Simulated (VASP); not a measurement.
```
CELL_PARAMETERS angstrom
      3.78223     0.00000     0.00000
      0.00000     3.78223     0.00000
      0.00000     0.00000     5.34109
ATOMIC_POSITIONS crystal
  Mg 0.50000 0.50000 0.50000
  Cd 0.00000 0.00000 0.00000
  S  0.00000 0.00000 0.50000
  S  0.50000 0.50000 0.00000
```

Calculation: r2SCAN meta-GGA, VASP's PBE PAW potentials (set 64) (plane waves; VASP). Run with 400 eV cut-off, 7×7×5 Γ-centred mesh, tetrahedra with Blöchl corrections, potentials Mg Cd S.

Question: Tabulate the total density of states (states/eV per cell) against energy (eV; zero at the valence-band maximum or, without a gap, the Fermi level).

Answer: 
```
E (eV) | DOS (states/eV)
    -9.91 |  0.00
    -9.55 |  0.00
    -9.19 |  0.00
    -8.83 |  0.00
    -8.47 |  0.00
    -8.11 | ############################## 15.9
    -7.75 | ############# 7.16
    -7.39 | # 0.61
    -7.03 |  0.00
    -6.67 |  0.00
    -6.31 |  0.00
    -5.95 |  0.00
    -5.59 |  0.00
    -5.23 | # 0.44
    -4.87 | ## 0.95
    -4.51 | ##### 2.92
    -4.15 | ####### 3.51
    -3.79 | ### 1.49
    -3.43 | ## 0.98
    -3.07 | #### 2.37
    -2.71 | #### 2.07
    -2.35 | ##### 2.86
    -1.99 | ####### 3.88
    -1.63 | ###### 3.20
    -1.27 | ###### 3.10
    -0.91 | #### 2.30
    -0.55 | ### 1.76
    -0.19 | # 0.54
     0.17 |  0.00
     0.53 |  0.00
     0.89 |  0.00
     1.25 |  0.03
     1.61 |  0.08
     1.97 |  0.15
     2.33 |  0.26
     2.69 | # 0.33
     3.05 | # 0.50
     3.41 | # 0.76
     3.77 | ## 1.28
     4.13 | ### 1.51
```
The indirect gap is 0.70 eV, from R to M. The 7×7×5 mesh holds neither point, so the table misses the foot of the conduction band and makes the gap look wider.

Within 2 eV below the valence-band maximum the largest weight inside VASP's projection spheres is S p.

The structure comes from a computed database's MgCdS2 entry (P4/mmm); how it stands against other phases isn't given here. It was relaxed first.
